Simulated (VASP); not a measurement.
Computed with PBE GGA, VASP's PBE PAW potentials (set 64) (plane waves; VASP).

VASP input:

**INCAR**
```
# general
SYSTEM =MoS2 bilayer
PREC   =Normal
ENCUT  =400
LREAL  =F
LASPH  =T

# electronic loop
EDIFF  =1E-6
NELM   =100
NELMIN =4
ALGO   =Normal
LMAXMIX=4

# smearing
ISMEAR =0
SIGMA  =0.05

# functional
GGA    =PE

# output
LWAVE  =F
LCHARG =F
LORBIT =11
LVHAR  =T
```

**KPOINTS**
```
K-points
0
G
 12 12 1
0 0 0
```

POSCAR:
```
MoS2 bilayer
1.0
  3.1821315795   0.0000000000   0.0000000000
 -1.5910657897   2.7558066685   0.0000000000
  0.0000000000   0.0000000000  29.2497565501
Mo S
2 4
Direct
  0.6666670000   0.3333330000   0.3784734001
  0.3333330000   0.6666670000   0.6215265999
  0.3333330000   0.6666670000   0.4318793287
  0.3333330000   0.6666670000   0.3250461268
  0.6666670000   0.3333330000   0.6749538732
  0.6666670000   0.3333330000   0.5681206713
```

POTCAR, in this order: Mo_sv S (PBE.64 set). Program: vasp_std. Read from the step before: WAVECAR.

### Question
What does the run give for the energy per atom (σ→0)?

### Answer

| Quantity | Value |
|---|---|
| energy per atom (σ→0) | -7.284 eV/atom |

**OSZICAR**
```
       N       E                     dE             d eps       ncg     rms          rms(c)
DAV:   1    -0.437029753930E+02   -0.43703E+02   -0.24055E-03  1206   0.520E-01    0.434E-03
DAV:   2    -0.437029750630E+02    0.33000E-06   -0.94706E-07   982   0.682E-03    0.418E-03
DAV:   3    -0.437029750234E+02    0.39548E-07   -0.21791E-07   764   0.262E-03    0.327E-03
DAV:   4    -0.437029751212E+02   -0.97753E-07   -0.10658E-07   694   0.167E-03
   1 F= -.43702975E+02 E0= -.43702975E+02  d E =-.577763E-16
```

The cell is a sheet with vacuum, built from MoS2 (2H layered).
